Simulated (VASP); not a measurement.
```yaml
crystal:
  lattice:
    - [4.38979, 0.00000, 0.00000]
    - [0.00000, 6.20810, 0.00000]
    - [0.00000, 0.00000, 24.66108]
  atoms:
    - { symbol: Cs, position: [0.00000, 0.50000, 0.37522] }
    - { symbol: Cs, position: [0.00000, 0.00000, 0.50000] }
    - { symbol: Cs, position: [0.00000, 0.50000, 0.62478] }
    - { symbol: Br, position: [0.50000, 0.00000, 0.37416] }
    - { symbol: Br, position: [0.50000, 0.50000, 0.50000] }
    - { symbol: Br, position: [0.50000, 0.00000, 0.62584] }
```

All values below come from PBE GGA, VASP's PBE PAW potentials (set 64) (plane waves; VASP 6.6.1). Run with PREC = Normal, 400 eV cut-off, 5×4×1 Γ-centred mesh, Gaussian smearing of 0.050 eV, potentials Cs_sv Br.

Unless said otherwise, spin-orbit coupling is left out, though it shifts the bands of the heavy elements here.

What does the run give for the energy per atom (σ→0), band gap (on the k-mesh) with the smallest direct gap where there is one?

- band gap (on the k-mesh): 3.69 eV
- smallest direct gap (on the k-mesh): 3.69 eV
- energy per atom (σ→0): -2940 meV/atom

Only differences to runs with the same potentials and settings are physical.

The cell is a thin slab with vacuum, built from CsBr (CsCl type): (110) face.
